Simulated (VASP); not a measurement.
# Al in VASP: a series of runs

Runs on Al. Level: PBE. Tasks: single point.

All numbers are computed with VASP 6.6.1; they aren't measurements. Logs are shortened: lines on timing, memory, paths and dates and some standing lists are left out, and cuts for length are marked.

### Step 1. The structure

The cell holds a slab with vacuum, 1 atom: a = 2.857 Å, b = 2.857 Å, c = 7.000 Å, α = 90.00°, β = 90.00°, γ = 120.00°.

The slab is cut from a database's or a generator's crystal, which needn't be the stable form of the element.

### Step 2. Single point, PBE

INCAR reads:

```
SYSTEM = Al
PREC = Accurate ; ENCUT = 520
EDIFF = 1E-7 ; ISMEAR = -1
SIGMA = 0.08 ; LREAL = .FALSE.
LASPH = .TRUE. ; NELM = 100
ALGO = Normal ; ISIF = 2
LWAVE = .FALSE. ; LCHARG = .FALSE.
LDIPOL = .TRUE. ; IDIPOL = 3
DIPOL = 0.5 0.5 0.500 ; GGA = PE
NBANDS = 8
```

KPOINTS reads:

```
Automatic mesh
0
G
  16 16 1
  0 0 0
```

POSCAR reads:

```
Al
1.0
    2.8574853682      0.0000000000      0.0000000000
   -1.4287426841      2.4746549198      0.0000000000
    0.0000000000      0.0000000000      7.0000000000
Al
1
Direct
    0.0000000000      0.0000000000      0.5000000000
```

Potentials or basis: VASP PAW PBE potentials, release 64 (Al).

Run with:

```
$ cat potpaw_PBE.64/Al/POTCAR > POTCAR
$ mpirun -np 1 vasp_std > vasp.out
```

OUTCAR:

```text
SYSTEM = Al
   PREC = Accurate
   ENCUT = 520
   EDIFF = 1E-7
   ISMEAR = -1
   LREAL = .FALSE.
   LASPH = .TRUE.
   NELM = 100
   ISIF = 2
   GGA = PE

 ion  position               nearest neighbor table
   1  0.000  0.000  0.500-

  LATTYP: Found a hexagonal cell.
 ALAT       =     2.8574853682
 C/A-ratio  =     2.4497063320

  Lattice vectors:

 A1 = (   2.8574853682,   0.0000000000,   0.0000000000)
 A2 = (  -1.4287426841,   2.4746549198,   0.0000000000)
 A3 = (   0.0000000000,   0.0000000000,   7.0000000000)

Analysis of symmetry for initial positions (statically):
=====================================================================
 Subroutine PRICEL returns:
 Original cell was already a primitive cell.

 Routine SETGRP: Setting up the symmetry group for a
 hexagonal supercell.

 Subroutine GETGRP returns: Found 24 space group operations
 (whereof 24 operations were pure point group operations)
 out of a pool of 24 trial point group operations.

The static configuration has the point symmetry D_6h.

Analysis of symmetry for dynamics (positions and initial velocities):
=====================================================================
 Subroutine PRICEL returns:
 Original cell was already a primitive cell.

 Routine SETGRP: Setting up the symmetry group for a
 hexagonal supercell.

 Subroutine GETGRP returns: Found 24 space group operations
 (whereof 24 operations were pure point group operations)
 out of a pool of 24 trial point group operations.

The dynamic configuration has the point symmetry D_6h.

 Subroutine INISYM returns: Found 24 space group operations
 (whereof 24 operations are pure point group operations),
 and found     1 'primitive' translations

----------------------------------------------------------------------------------------

                                     Primitive cell

  volume of cell :      49.4990

  direct lattice vectors                    reciprocal lattice vectors
     2.857485368  0.000000000  0.000000000     0.349958047  0.202048373  0.000000000
    -1.428742684  2.474654920  0.000000000     0.000000000  0.404096746  0.000000000
     0.000000000  0.000000000  7.000000000     0.000000000  0.000000000  0.142857143

  length of vectors
     2.857485368  2.857485368  7.000000000     0.404096746  0.404096746  0.142857143

  position of ions in fractional coordinates (direct lattice)
     0.000000000  0.000000000  0.500000000

  ion indices of the primitive-cell ions
   primitive index   ion index
                 1           1

----------------------------------------------------------------------------------------

 KPOINTS: Automatic mesh

Automatic generation of k-mesh.
 Grid dimensions read from file:
 generate k-points for:   16   16    1

 Generating k-lattice:

  Cartesian coordinates                     Fractional coordinates (reciprocal lattice)
     0.021872378  0.012628023  0.000000000     0.062500000  0.000000000  0.000000000
     0.000000000  0.025256047  0.000000000     0.000000000  0.062500000  0.000000000
     0.000000000  0.000000000  0.142857143     0.000000000  0.000000000  1.000000000

  Length of vectors
     0.025256047  0.025256047  0.142857143

  Shift w.r.t. Gamma in fractional coordinates (k-lattice)
     0.000000000  0.000000000  0.000000000

 Subroutine IBZKPT returns following result:
 ===========================================

 Found     30 irreducible k-points:

 Following reciprocal coordinates:
            Coordinates               Weight
  0.000000  0.000000  0.000000      1.000000
  0.062500  0.000000  0.000000      6.000000
  0.125000  0.000000  0.000000      6.000000
  0.187500  0.000000  0.000000      6.000000
  0.250000  0.000000  0.000000      6.000000
  0.312500  0.000000  0.000000      6.000000
[... 16 lines left out ...]
  0.187500  0.187500  0.000000      6.000000
  0.250000  0.187500  0.000000     12.000000
 [... further k-points ...]
   k-points           NKPTS =     30   k-points in BZ     NKDIM =     30   number of bands    NBANDS=      8
   number of dos      NEDOS =    301   number of ions     NIONS =      1
   total plane-waves  NPLWV =  31104
   dimension x,y,z NGX =    24 NGY =   24 NGZ =   54
   dimension x,y,z NGXF=    48 NGYF=   48 NGZF=  108
   ions per type =               1
   NGX,Y,Z   is equivalent  to a cutoff of  13.96, 13.96, 12.82 a.u.
   NGXF,Y,Z  is equivalent  to a cutoff of  27.93, 27.93, 25.65 a.u.
 SYSTEM =  Al
   PREC   = accura    normal or accurate (medium, high low for compatibility)
   ISTART =      0    job   : 0-new  1-cont  2-samecut
   ICHARG =      2    charge: 1-file 2-atom 10-const
   ISPIN  =      1    spin polarized calculation?
   LNONCOLLINEAR =      F non collinear calculations
   LSORBIT =      F    spin-orbit coupling
   LASPH  =      T    aspherical Exc in radial PAW
   ENCUT  =  520.0 eV  38.22 Ry    6.18 a.u.   5.31  5.31 13.02*2*pi/ulx,y,z
   NELM   =    100;   NELMIN=  2; NELMDL= -5     # of ELM steps
   EDIFF  = 0.1E-06   stopping-criterion for ELM
   LREAL  =      F    real-space projection
   EDIFFG = 0.1E-05   stopping-criterion for IOM
   NSW    =      0    number of steps for IOM
   IBRION =     -1    ionic relax: 0-MD 1-quasi-New 2-CG
   NFREE  =      0    steps in history (QN), initial steepest desc. (CG)
   ISIF   =      2    stress and relaxation
   ISYM   =      2    0-nonsym 1-usesym 2-fastsym
   POTIM  = 0.5000    time-step for ionic-motion
   TEBEG  =    0.0;   TEEND  =   0.0 temperature during run
   PSTRESS=    0.0 pullay stress
   NELECT =       3.0000    total number of electrons
   NUPDOWN=      -1.0000    fix difference up-down
   EMIN   =  10.00;   EMAX   =-10.00  energy-range for DOS
   EFERMI =   0.00;   METHOD = LEGACY
   ISMEAR =    -1;   SIGMA  =   0.08  broadening in eV -4-tet -1-fermi 0-gaus
   EFERMI_NEDOS =   21; number of points for ismear=-14 and -15
   IALGO  =     38    algorithm
   IMIX   =      4    mixing-type and parameters
     AMIX     =   0.40;   BMIX     =  1.00
     AMIX_MAG =   1.60;   BMIX_MAG =  1.00
  volume/ion in A,a.u.               =      49.50       334.04
  Fermi-wavevector in a.u.,A,eV,Ry     =   0.643057  1.215202  5.626318  0.413523
  Thomas-Fermi vector in A             =   1.709932
   LORBIT       =      0    0 simple, 1 ext, 2 COOP (PROOUT), +10 PAW based schemes
   GGA     = PE    functional components
   LHFCALC =     F    Hartree Fock is set to
   AEXX    =    0.0000 exact exchange contribution
   IVDW    =     0    specifies the selected vdW correction
   LEPSILON=     F    determine dielectric tensor
   LRPA    =     F    only Hartree local field effects (RPA)
 non-spin polarized calculation
  energy-cutoff  :      520.00
  volume of cell :       49.50
 maximum number of plane-waves:      1359
 NGX is ok and might be reduce to    24
   NGX = 11   NGY = 11   NGZ = 27

 dipolmoment           0.000000      0.000000     -0.000000 electrons x Angstroem

 number of electron       3.0000000 magnetization

 dipolmoment           0.000000      0.000000      0.000000 electrons x Angstroem

 Free energy of the ion-electron system (eV)
  ---------------------------------------------------
  ext. energy  EPLUGINS =         0.00000000
  ---------------------------------------------------
  free energy    TOTEN  =        -2.92340099 eV

  energy without entropy =       -2.91116414  energy(sigma->0) =       -2.91728257

 E-fermi :   0.2007     XC(G=0):  -5.5345

 val. band max:        0.1053477766   @ k =   0.3125   0.3125   0.0000
 cond. band min:       0.2495207980   @ k =   0.1875   0.1250   0.0000
 fundamental gap:      0.1441730214
 Fermi energy:         0.2006695992

 k-point     1 :       0.0000    0.0000    0.0000
  band No.  band energies     occupation
      1      -7.9085      2.00000
      2      -1.4607      2.00000
      3       2.5196      0.00000
      4       9.0339      0.00000
      5       9.2045      0.00000
      6      13.5127      0.00000
      7      13.5143      0.00000
      8      13.5199      0.00000

 k-point     2 :       0.0625    0.0000    0.0000
  band No.  band energies     occupation
      1      -7.8143      2.00000
      2      -1.3704      2.00000
      3       2.6132      0.00000
      4       9.0741      0.00000
      5       9.2953      0.00000
      6      11.7540      0.00000
      7      12.3384      0.00000
      8      13.9763      0.00000

 k-point     3 :       0.1250    0.0000    0.0000
  band No.  band energies     occupation
      1      -7.5320      2.00000
      2      -1.0997      2.00000
      3       2.8929      0.00000
      4       8.8781      0.00000
      5       9.5672      0.00000
      6       9.9643      0.00000
      7      11.3194      0.00000
      8      13.4975      0.00000

 k-point     4 :       0.1875    0.0000    0.0000
  band No.  band energies     occupation
      1      -7.0631      2.00000
      2      -0.6491      1.99995
      3       3.3514      0.00000
      4       7.1233      0.00000
      5       9.8333      0.00000
      6      10.0171      0.00000
      7      10.4590      0.00000
      8      12.9191      0.00000

 k-point     5 :       0.2500    0.0000    0.0000
  band No.  band energies     occupation
      1      -6.4097      2.00000
      2      -0.0197      1.88037
      3       3.9183      0.00000
      4       5.1576      0.00000
      5       9.7566      0.00000
      6      10.0573      0.00000
      7      10.6068      0.00000
      8      11.6076      0.00000
[... 177 lines left out ...]
 k-point    22 :       0.4375    0.1250    0.0000
  band No.  band energies     occupation
      1      -1.9956      2.00000
      2      -1.4836      2.00000
      3       3.9606      0.00000
      4       5.2477      0.00000
      5       5.2997      0.00000
      6       8.9977      0.00000
      7       9.0136      0.00000
      8      12.0376      0.00000

 k-point    23 :       0.1875    0.1875    0.0000
  band No.  band energies     occupation
      1      -5.3906      2.00000
      2       0.9649      0.00014
      3       4.3086      0.00000
      4       4.4361      0.00000
      5       5.6411      0.00000
      6      10.4338      0.00000
      7      11.7683      0.00000
      8      11.9350      0.00000

 k-point    24 :       0.2500    0.1875    0.0000
  band No.  band energies     occupation
      1      -4.4725      2.00000
      2       1.8517      0.00000
      3       2.6234      0.00000
      4       4.0688      0.00000
      5       6.2564      0.00000
      6       8.9867      0.00000
      7      11.0189      0.00000
      8      12.6384      0.00000

 [... further k-points ...]

------------------------ aborting loop because EDIFF is reached ----------------------------------------

 vacuum level on the upper side and lower side of the slab       (xc-potential included)        -1.694        -1.694

  FORCE on cell =-STRESS in cart. coord.  units (eV):
  Direction    XX          YY          ZZ          XY          YZ          ZX
  --------------------------------------------------------------------------------------
  -------------------------------------------------------------------------------------
  Total       -1.4507588     -1.4507588      0.2688571      0.0000000      0.0000000      0.0000000
  in kB      -46.9579476    -46.9579476      8.7023268      0.0000000      0.0000000      0.0000000
  external PRESSURE =     -28.4045228 kB  Pullay stress =       0.0000000 kB

 VOLUME and BASIS-vectors are now :
 -----------------------------------------------------------------------------
  energy-cutoff  :      520.00
  volume of cell :       49.50
      direct lattice vectors                 reciprocal lattice vectors
     2.857485368  0.000000000  0.000000000     0.349958047  0.202048373  0.000000000
    -1.428742684  2.474654920  0.000000000     0.000000000  0.404096746  0.000000000
     0.000000000  0.000000000  7.000000000     0.000000000  0.000000000  0.142857143

 POSITION                                       TOTAL-FORCE (eV/Angst)
 -----------------------------------------------------------------------------------
      0.00000      0.00000      3.50000         0.000000      0.000000      0.000000
 -----------------------------------------------------------------------------------
    total drift:                                0.000000      0.000000      0.000000

  FREE ENERGIE OF THE ION-ELECTRON SYSTEM (eV)
  ---------------------------------------------------
  free  energy   TOTEN  =        -2.9234009870 eV

  energy  without entropy=       -2.9111641448  energy(sigma->0) =       -2.91728257

 vacuum level on the upper side and lower side of the slab         2.510         2.510
```

Run time: 7.7 s. Hardware: 1 thread of Intel Xeon Platinum 8488C (Sapphire Rapids), shared host; peak memory 0.16 GiB.

What came out:

* Free energy: -2.9234 eV
* Band gap on the k mesh: none (metal or under the smearing width)

### Step 3. Single point, PBE

INCAR reads:

```
  PREC = Accurate
  ENCUT = 520
  EDIFF = 1E-6
  ISMEAR = -1
  SIGMA = 0.08
  LREAL = F
  LASPH = T
  NELM = 100
  ALGO = Normal
  ISIF = 2
  LWAVE = F
  LCHARG = T
  LDIPOL = T
  IDIPOL = 3
  DIPOL = 0.5 0.5 0.500
  GGA = PE
  LELF = T
  LVHAR = T
  LVACPOTAV = T
  NBANDS = 8
```

KPOINTS reads:

```
regular mesh
0
Gamma
  16 16 1
```

POSCAR is that of step 2.

Potentials or basis: VASP PAW PBE potentials, release 64 (Al).

Run with:

```
$ cat potpaw_PBE.64/Al/POTCAR > POTCAR
$ mpirun -np 1 vasp_std > vasp.out
```

It took 8.7 s on 1 thread of Intel Xeon Platinum 8488C (Sapphire Rapids), shared host; peak memory 0.16 GiB.

The run converged. Its results:

```yaml
Free_energy: -2.9234 eV
Band_gap_on_the_k_mesh: none (metal or under the smearing width)
```

Levels at points of the mesh, in eV from the Fermi level:
```
           k point  band 1  band 2  band 3  band 4  band 5  band 6
(0.00, 0.00, 0.00)   -8.11   -1.66    2.32    8.83    9.00   13.31
(0.50, 0.00, 0.00)   -2.46   -1.96    3.52    4.82    7.95    8.31
```

### Step 4. Single point, PBE (bulk cell relaxed)

INCAR reads:

```
SYSTEM = Al
PREC = Accurate ; ENCUT = 520
EDIFF = 1E-7 ; ISMEAR = -1
SIGMA = 0.08 ; LREAL = .False.
LASPH = .True. ; NELM = 100
ALGO = Normal ; ISIF = 2
LWAVE = .False. ; LCHARG = .False.
GGA = PE ; NBANDS = 8
```

KPOINTS reads:

```
Automatic mesh
0
Gamma
  18 18 18
  0 0 0
```

POSCAR reads:

```
Al
1.0
    0.0000000000      2.0205472810      2.0205472810
    2.0205472810      0.0000000000      2.0205472810
    2.0205472810      2.0205472810      0.0000000000
Al
1
Direct
    0.0000000000      0.0000000000      0.0000000000
```

Run with:

```
$ cat potpaw_PBE.64/Al/POTCAR > POTCAR
$ mpirun -np 1 vasp_std > vasp.out
```

It took 14 s on 1 thread of Intel Xeon Platinum 8488C (Sapphire Rapids), shared host; peak memory 0.14 GiB.

Results (log left out):

```yaml
Free_energy: -3.7484 eV
Pressure: 0.0 GPa
Band_gap_on_the_k_mesh: none (metal or under the smearing width)
```

Levels at points of the mesh, in eV from the Fermi level:
```tsv
k point	band 1	band 2	band 3	band 4	band 5	band 6
(0.00, 0.00, 0.00)	-11.12	12.63	12.63	12.63	14.12	14.12
(0.50, 0.00, 0.00)	-4.58	-4.37	11.42	11.42	11.47	11.47
(0.50, 0.50, 0.00)	-2.91	-1.59	5.27	5.61	5.61	9.08
```

### Step 5. Single point, PBE

This run uses another cell than the first one, of 113.14 Å³/atom, 2.286 times its volume.

INCAR reads:

```
ALGO = Normal
DIPOL = 0.5 0.5 0.500
EDIFF = 1E-6
ENCUT = 520
GGA = PE
IDIPOL = 3
ISIF = 2
ISMEAR = -1
LASPH = T
LCHARG = F
LDIPOL = T
LREAL = F
LWAVE = F
NBANDS = 8
NELM = 60
PREC = Accurate
SIGMA = 0.08
```

KPOINTS reads:

```
k-points
0
Gamma
  16 16 1
```

POSCAR reads:

```
Al
1.0
    2.8574853682      0.0000000000      0.0000000000
   -1.4287426841      2.4746549198      0.0000000000
    0.0000000000      0.0000000000     16.0000000000
Al
1
Direct
    0.0000000000      0.0000000000      0.5000000000
```

Run with:

```
$ cat potpaw_PBE.64/Al/POTCAR > POTCAR
$ mpirun -np 1 vasp_std > vasp.out
```

It took 28 s on 1 thread of Intel Xeon Platinum 8488C (Sapphire Rapids), shared host; peak memory 0.24 GiB.

Results (log left out):

```yaml
Free_energy: -2.9617 eV
Band_gap_on_the_k_mesh: none (metal or under the smearing width)
```

Levels at points of the mesh, in eV from the Fermi level:
| k point | band 1 | band 2 | band 3 | band 4 | band 5 | band 6 |
| --- | --- | --- | --- | --- | --- | --- |
| (0.00, 0.00, 0.00) | -8.07 | -1.68 | 2.91 | 4.21 | 4.54 | 6.66 |
| (0.50, 0.00, 0.00) | -2.43 | -1.92 | 3.52 | 4.79 | 8.34 | 8.36 |

### Step 6. Summary

| cell | k mesh | dipole correction | gap on the mesh (eV) |
| --- | --- | --- | --- |
| P6/mmm, 49.5 Å³/atom | 16 × 16 × 1 | yes | none |
| bulk cell relaxed | 18 × 18 × 18 | no | none |
| P6/mmm, 113.14 Å³/atom | 16 × 16 × 1 | yes | none |

Alike in all rows: task single point; level PBE; potentials or basis VASP PAW PBE potentials, release 64 (Al); no spin polarisation; cutoff (eV) 520; smearing fermi-dirac 0.08 eV.

Absolute energies hang on the potentials; compare differences alone.
